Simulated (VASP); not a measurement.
# A VASP study of Gd (Gadolinium) (LDA + U): structure first, properties next, part 5 of 12

What structure does Gd (Gadolinium) take at this level, and what are its properties? The start is a cell from a database of measured crystal structures.

VASP 6.6.1, plane waves and PAW; the level of theory is named at each step.

Still holding for the runs below: The k-mesh is coarse for a metal.

So far, moment of the cell, from the last line of the log (μB): step 2 (magnetic order: ferromagnetic) 15.5.

## Step 6: Magnetic order: antiferromagnetic, q = (1/2, 1/2, 0)

Level of this step: LDA, DFT+U (Gd f 5 eV), spin-polarised from an antiferromagnetic start; plane waves and PAW (Gd) (VASP).

Next, a pattern with opposite moments, which needs a doubled cell; q is given in the reciprocal vectors of the primitive cell.

The input, INCAR:

```
SYSTEM = Gd
PREC = Accurate
ENCUT = 450
EDIFF = 1E-06
NELM = 150
ISMEAR = 1
SIGMA = 0.2
LREAL = .FALSE.
ALGO = Normal
GGA = CA
NBANDS = 46
ISPIN = 2
MAGMOM = 7 -7 7 -7
LDAU = .TRUE.
LDAUTYPE = 2
LDAUL = 3
LDAUU = 5
LDAUJ = 0
LDAUPRINT = 1
LASPH = .TRUE.
LMAXMIX = 6
AMIX = 0.2
BMIX = 1E-04
AMIX_MAG = 0.8
BMIX_MAG = 1E-04
LORBIT = 11
LWAVE = .FALSE.
LCHARG = .FALSE.
KPAR = 4
ISIF = 2
```

The input, POSCAR:

```
Gd
1.0
    7.2720000000      0.0000000000      0.0000000000
    1.8180000000      3.1488683682      0.0000000000
    0.0000000000      0.0000000000      5.7826000000
Gd
4
Direct
    0.8333333333      0.6666666667      0.2500000000
    0.3333333333      0.6666666667      0.2500000000
    0.1666666667      0.3333333333      0.7500000000
    0.6666666667      0.3333333333      0.7500000000
```

The input, KPOINTS:

```
Automatic mesh
0
Gamma
7 7 4
0 0 0
```

The projector-augmented-wave data sets are Gd (PBE family, release 64).

Run with:

```
$ mpirun -np 4 vasp_std
```

The log of the run:

```text
[... set-up lines as in an earlier step ...]
 entering main loop
       N       E                     dE             d eps       ncg     rms          rms(c)
DAV:   1     0.839921627147E+03    0.83992E+03   -0.17909E+04 10774   0.651E+03
DAV:   2     0.322544607598E+03   -0.51738E+03   -0.45544E+03 13784   0.821E+02
DAV:   3     0.497283061298E+02   -0.27282E+03   -0.26698E+03 15004   0.496E+02
DAV:   4    -0.851827646222E+01   -0.58247E+02   -0.57258E+02 16930   0.216E+02
DAV:   5    -0.198796197599E+02   -0.11361E+02   -0.11193E+02 17460   0.110E+02    0.267E+02
DAV:   6    -0.404066781269E+02   -0.20527E+02   -0.35321E+01 15724   0.113E+02    0.211E+02
DAV:   7    -0.430253707783E+02   -0.26187E+01   -0.24857E+01 17472   0.487E+01    0.108E+02
DAV:   8    -0.437758505460E+02   -0.75048E+00   -0.12691E+01 16688   0.336E+01    0.315E+01
DAV:   9    -0.447671674030E+02   -0.99132E+00   -0.51588E+00 16976   0.248E+01    0.367E+01
DAV:  10    -0.449778754094E+02   -0.21071E+00   -0.20904E+00 17520   0.106E+01    0.364E+01
DAV:  11    -0.450539799484E+02   -0.76105E-01   -0.65935E-01 16560   0.778E+00    0.662E+01
DAV:  12    -0.450855059728E+02   -0.31526E-01   -0.34488E-01 17568   0.527E+00    0.116E+01
DAV:  13    -0.450934621983E+02   -0.79562E-02   -0.11385E-01 16440   0.322E+00    0.125E+01
DAV:  14    -0.450970681909E+02   -0.36060E-02   -0.52955E-02 17576   0.249E+00    0.111E+01
DAV:  15    -0.450987290285E+02   -0.16608E-02   -0.18275E-02 16544   0.960E-01    0.103E+01
DAV:  16    -0.450993855346E+02   -0.65651E-03   -0.10664E-02 17600   0.103E+00    0.743E+00
DAV:  17    -0.450993984447E+02   -0.12910E-04   -0.51442E-03 17000   0.609E-01    0.593E-01
DAV:  18    -0.450996757615E+02   -0.27732E-03   -0.28896E-03 17584   0.471E-01    0.609E-01
DAV:  19    -0.450998000231E+02   -0.12426E-03   -0.13510E-03 16944   0.268E-01    0.155E-01
DAV:  20    -0.450998798140E+02   -0.79791E-04   -0.84179E-04 17600   0.273E-01    0.189E-01
DAV:  21    -0.450999238168E+02   -0.44003E-04   -0.43550E-04 16816   0.140E-01    0.222E-01
DAV:  22    -0.450999522870E+02   -0.28470E-04   -0.28816E-04 17544   0.149E-01    0.403E-02
DAV:  23    -0.450999686596E+02   -0.16373E-04   -0.16422E-04 16240   0.805E-02    0.266E-02
DAV:  24    -0.450999790823E+02   -0.10423E-04   -0.10416E-04 14992   0.796E-02    0.387E-02
DAV:  25    -0.450999853881E+02   -0.63058E-05   -0.63071E-05 13880   0.524E-02    0.297E-02
DAV:  26    -0.450999894369E+02   -0.40488E-05   -0.40485E-05 12168   0.477E-02    0.326E-02
DAV:  27    -0.450999919978E+02   -0.25609E-05   -0.25607E-05  9928   0.345E-02    0.308E-02
DAV:  28    -0.450999937124E+02   -0.17146E-05   -0.17172E-05  9112   0.331E-02    0.226E-02
DAV:  29    -0.450999948566E+02   -0.11442E-05   -0.11468E-05  8760   0.260E-02    0.149E-02
DAV:  30    -0.450999956352E+02   -0.77857E-06   -0.77862E-06  8608   0.248E-02
   1 F= -.45099996E+02 E0= -.45093554E+02  d E =-.193253E-01  mag=    -0.0000
```

Run time: 2.4 min. Hardware: 4 MPI ranks of Intel Xeon 6975P-C (Granite Rapids), shared host; peak memory 1.8 GiB; 9.5 min of CPU time.

OUTCAR, selected parts (step 6):

```text
   k-points           NKPTS =     48   k-points in BZ     NKDIM =     48   number of bands    NBANDS=     46

   ENCUT  =  450.0 eV  33.07 Ry    5.75 a.u.  12.58  6.29 10.00*2*pi/ulx,y,z

   NELECT =      72.0000    total number of electrons

atom =   1  type =  1  l = 3

 onsite density matrix

spin component  1

  0.9895 -0.0000 -0.0000  0.0000  0.0000  0.0000  0.0000
 -0.0000  0.9895 -0.0000 -0.0000 -0.0000  0.0000 -0.0000
 -0.0000 -0.0000  0.9892  0.0000  0.0000 -0.0000 -0.0000
  0.0000 -0.0000  0.0000  0.9893 -0.0000  0.0000 -0.0000
  0.0000 -0.0000  0.0000 -0.0000  0.9892  0.0000 -0.0000
  0.0000  0.0000 -0.0000  0.0000  0.0000  0.9895 -0.0000
  0.0000 -0.0000 -0.0000 -0.0000 -0.0000 -0.0000  0.9892

spin component  2

  0.0031 -0.0000 -0.0001 -0.0000  0.0001 -0.0000  0.0000
 -0.0000  0.0023  0.0000 -0.0002 -0.0000  0.0000  0.0000
 -0.0001  0.0000  0.0010  0.0000 -0.0000 -0.0000 -0.0001
 -0.0000 -0.0002  0.0000  0.0045 -0.0000  0.0001  0.0000
  0.0001 -0.0000 -0.0000 -0.0000  0.0010 -0.0000 -0.0000
 -0.0000  0.0000 -0.0000  0.0001 -0.0000  0.0023 -0.0000
  0.0000  0.0000 -0.0001  0.0000 -0.0000 -0.0000  0.0007

 occupancies and eigenvectors

  o =  0.0007  v =  0.0000  0.0000  0.0000  0.0000  0.0000  0.0000  0.0000 -0.0000 -0.0000  0.2253 -0.0000  0.1301  0.0000  0.9656      0.0000  0.0000  0.0000  0.0000  0.0000  0.0000  0.0000  0.0000  0.0000  0.0000  0.0000  0.0000  0.0000  0.0000
  o =  0.0010  v =  0.0000  0.0000  0.0000  0.0000  0.0000  0.0000  0.0000  0.0000  0.0000 -0.8362 -0.0000 -0.4828 -0.0000  0.2602      0.0000  0.0000  0.0000  0.0000  0.0000  0.0000  0.0000  0.0000  0.0000  0.0000  0.0000  0.0000  0.0000  0.0000
  o =  0.0010  v =  0.0000  0.0000  0.0000  0.0000  0.0000  0.0000  0.0000  0.0640 -0.0000  0.4990 -0.0000 -0.8643 -0.0000 -0.0000      0.0000  0.0000  0.0000  0.0000  0.0000  0.0000  0.0000  0.0000  0.0000  0.0000  0.0000  0.0000  0.0000  0.0000
  o =  0.0023  v =  0.0000  0.0000  0.0000  0.0000  0.0000  0.0000  0.0000  0.0000  0.8633  0.0000  0.0798 -0.0000 -0.4984  0.0000      0.0000  0.0000  0.0000  0.0000  0.0000  0.0000  0.0000  0.0000  0.0000  0.0000  0.0000  0.0000  0.0000  0.0000
  o =  0.0024  v =  0.0000  0.0000  0.0000  0.0000  0.0000  0.0000  0.0000  0.0000  0.5000  0.0000 -0.0000 -0.0000  0.8660 -0.0000      0.0000  0.0000  0.0000  0.0000  0.0000  0.0000  0.0000  0.0000  0.0000  0.0000  0.0000  0.0000  0.0000  0.0000
  o =  0.0031  v =  0.0000  0.0000  0.0000  0.0000  0.0000  0.0000  0.0000 -0.9980  0.0000  0.0320 -0.0000 -0.0554  0.0000 -0.0000      0.0000  0.0000  0.0000  0.0000  0.0000  0.0000  0.0000  0.0000  0.0000  0.0000  0.0000  0.0000  0.0000  0.0000
  o =  0.0045  v =  0.0000  0.0000  0.0000  0.0000  0.0000  0.0000  0.0000  0.0000  0.0691 -0.0000 -0.9968 -0.0000 -0.0399 -0.0000      0.0000  0.0000  0.0000  0.0000  0.0000  0.0000  0.0000  0.0000  0.0000  0.0000  0.0000  0.0000  0.0000  0.0000
  o =  0.9891  v =  0.0000  0.0000 -0.5066 -0.0000 -0.2925  0.0000 -0.8111  0.0000  0.0000  0.0000  0.0000  0.0000  0.0000  0.0000      0.0000  0.0000  0.0000  0.0000  0.0000  0.0000  0.0000  0.0000  0.0000  0.0000  0.0000  0.0000  0.0000  0.0000
  o =  0.9892  v =  0.0932  0.0000  0.4978  0.0000 -0.8623 -0.0000  0.0000  0.0000  0.0000  0.0000  0.0000  0.0000  0.0000  0.0000      0.0000  0.0000  0.0000  0.0000  0.0000  0.0000  0.0000  0.0000  0.0000  0.0000  0.0000  0.0000  0.0000  0.0000
  o =  0.9892  v = -0.0000  0.0000 -0.7024  0.0000 -0.4055 -0.0000  0.5849  0.0000  0.0000  0.0000  0.0000  0.0000  0.0000  0.0000      0.0000  0.0000  0.0000  0.0000  0.0000  0.0000  0.0000  0.0000  0.0000  0.0000  0.0000  0.0000  0.0000  0.0000
  o =  0.9893  v = -0.0000  0.0239  0.0000  0.9996  0.0000 -0.0138 -0.0000  0.0000  0.0000  0.0000  0.0000  0.0000  0.0000  0.0000      0.0000  0.0000  0.0000  0.0000  0.0000  0.0000  0.0000  0.0000  0.0000  0.0000  0.0000  0.0000  0.0000  0.0000
[...]
o =  0.0031  v = -0.9980 -0.0000  0.0320 -0.0000 -0.0554 -0.0000 -0.0000  0.0000  0.0000  0.0000  0.0000  0.0000  0.0000  0.0000      0.0000  0.0000  0.0000  0.0000  0.0000  0.0000  0.0000  0.0000  0.0000  0.0000  0.0000  0.0000  0.0000  0.0000
  o =  0.0045  v = -0.0000 -0.0691 -0.0000  0.9968 -0.0000  0.0399 -0.0000  0.0000  0.0000  0.0000  0.0000  0.0000  0.0000  0.0000      0.0000  0.0000  0.0000  0.0000  0.0000  0.0000  0.0000  0.0000  0.0000  0.0000  0.0000  0.0000  0.0000  0.0000
  o =  0.9891  v =  0.0000  0.0000  0.0000  0.0000  0.0000  0.0000  0.0000  0.0000  0.0000 -0.5066  0.0000 -0.2925 -0.0000 -0.8111      0.0000  0.0000  0.0000  0.0000  0.0000  0.0000  0.0000  0.0000  0.0000  0.0000  0.0000  0.0000  0.0000  0.0000
  o =  0.9892  v =  0.0000  0.0000  0.0000  0.0000  0.0000  0.0000  0.0000  0.0932 -0.0000  0.4978 -0.0000 -0.8623  0.0000  0.0000      0.0000  0.0000  0.0000  0.0000  0.0000  0.0000  0.0000  0.0000  0.0000  0.0000  0.0000  0.0000  0.0000  0.0000
  o =  0.9892  v =  0.0000  0.0000  0.0000  0.0000  0.0000  0.0000  0.0000  0.0000 -0.0000  0.7024  0.0000  0.4055 -0.0000 -0.5849      0.0000  0.0000  0.0000  0.0000  0.0000  0.0000  0.0000  0.0000  0.0000  0.0000  0.0000  0.0000  0.0000  0.0000
  o =  0.9893  v =  0.0000  0.0000  0.0000  0.0000  0.0000  0.0000  0.0000 -0.0000 -0.0239  0.0000 -0.9996  0.0000  0.0138 -0.0000      0.0000  0.0000  0.0000  0.0000  0.0000  0.0000  0.0000  0.0000  0.0000  0.0000  0.0000  0.0000  0.0000  0.0000
  o =  0.9895  v =  0.0000  0.0000  0.0000  0.0000  0.0000  0.0000  0.0000 -0.9956 -0.0000  0.0466  0.0000 -0.0807  0.0000 -0.0000      0.0000  0.0000  0.0000  0.0000  0.0000  0.0000  0.0000  0.0000  0.0000  0.0000  0.0000  0.0000  0.0000  0.0000
  o =  0.9895  v =  0.0000  0.0000  0.0000  0.0000  0.0000  0.0000  0.0000  0.0000 -0.8657 -0.0000  0.0277  0.0000  0.4998  0.0000      0.0000  0.0000  0.0000  0.0000  0.0000  0.0000  0.0000  0.0000  0.0000  0.0000  0.0000  0.0000  0.0000  0.0000
  o =  0.9895  v =  0.0000  0.0000  0.0000  0.0000  0.0000  0.0000  0.0000  0.0000 -0.5000 -0.0000 -0.0000  0.0000 -0.8660  0.0000      0.0000  0.0000  0.0000  0.0000  0.0000  0.0000  0.0000  0.0000  0.0000  0.0000  0.0000  0.0000  0.0000  0.0000

 E-fermi :   2.7198

 spin component 1
 k-point     1 :       0.0000    0.0000    0.0000
  band No.  band energies     occupation
    ...
     31      -1.9408      1.00000
     32       0.6251      1.00000
     33       1.0291      1.00000
     34       1.2956      1.00000
     35       1.7119      1.00000
     36       3.0873     -0.01303
     37       4.0973     -0.00000
     38       4.1220     -0.00000
     39       4.1903     -0.00000
     40       4.2775     -0.00000
    ...

 k-point     2 :       0.1429    0.0000    0.0000
  band No.  band energies     occupation
    ...
     31      -1.8169      1.00000
     32       0.7117      1.00000
     33       0.8713      1.00000
     34       1.3979      1.00000
     35       1.7975      1.00000
     36       3.0291     -0.02554
     37       3.9576     -0.00000
     38       4.0332     -0.00000
     39       4.1365     -0.00000
     40       4.2332     -0.00000
    ...

  Total       -3.3448610     -3.5591431     -3.3078922     -0.1855737      0.0000000      0.0000000
  in kB      -40.4722299    -43.0650053    -40.0249139     -2.2454094      0.0000000      0.0000000
  external PRESSURE =     -41.1873830 kB  Pullay stress =       0.0000000 kB

 POSITION                                       TOTAL-FORCE (eV/Angst)
 -----------------------------------------------------------------------------------
      7.27200      2.09925      1.44565         0.010573     -0.006105     -0.000000
      3.63600      2.09925      1.44565         0.010573     -0.006105      0.000000
      1.81800      1.04962      4.33695        -0.010573      0.006105      0.000000
      5.45400      1.04962      4.33695        -0.010573      0.006105     -0.000000
 -----------------------------------------------------------------------------------
    total drift:                               -0.000000     -0.000000     -0.000000

  FREE ENERGIE OF THE ION-ELECTRON SYSTEM (eV)
  ---------------------------------------------------
  free  energy   TOTEN  =       -45.0999956352 eV

  energy  without entropy=      -45.0806703345  energy(sigma->0) =      -45.09355387

 magnetization (x)
# of ion       s       p       d       f       tot
--------------------------------------------------
    1        0.010  -0.058   0.164   6.905   7.021
    2       -0.010   0.058  -0.164  -6.905  -7.021
    3        0.010  -0.058   0.164   6.905   7.021
    4       -0.010   0.058  -0.164  -6.905  -7.021
--------------------------------------------------
tot          0.000   0.000   0.000   0.000   0.000

[... 2 parts as in an earlier step ...]

[... 13 further parts left out ...]
```

Numbers from this step:

```
irreducible k-points    : 48
symmetry operations     : 8
free energy (TOTEN)     : -45.10 eV
energy at zero smearing : -45.09 eV
Fermi energy            : 2.720 eV
pressure                : -4.119 GPa
```

The energy lies +47.4 meV an atom from the first pattern. The run ends antiferromagnetic with a largest moment of 7.02 μB, and the mesh shows no gap.

## Step 7: The orders side by side

This step: collinear orders at LDA, DFT+U (Gd f 5 eV); plane waves and PAW (VASP 6.6.1).

Derived from the runs above.

Patterns, by row:

| start | atoms | energy less that of the first (meV/atom) | largest site moment (μB) | end state |
| --- | --- | --- | --- | --- |
| ferromagnetic | 2 | 0 | 7.12 | ferromagnetic |
| antiferromagnetic within the cell | 2 | 27.6 | 7.05 | antiferromagnetic |
| antiferromagnetic, q = (0, 0, 1/2) | 4 | 28.9 | 7.08 | antiferromagnetic |
| antiferromagnetic, q = (1/2, 1/2, 1/2) | 4 | 36.8 | 7.04 | antiferromagnetic |
| antiferromagnetic, q = (1/2, 1/2, 0) | 4 | 47.4 | 7.02 | antiferromagnetic |

The session goes on in the lowest magnetic state found: ferromagnetic. The next one lies 27.6 meV an atom higher.

[end of part 5 of 12]

[Lines on the potential files, build, host, timing and source positions are cut from VASP's logs without a mark.]

[Logs are printed without paths, hosts, clocks, repeated set-up lines and the standing remarks that a program may print on its own settings, such as how far it seeks lower states.]

[Hosts, paths, dates, database ids (printed as entryN), source tags and the programs' standing remarks are cut or masked in the printed files.]

[A measured line is paired with the nearest computed mode of its activity, which favours agreement.]

[In band tables of VASP the shares of atoms and orbitals are scaled to a sum of 1 inside the atoms' spheres.]
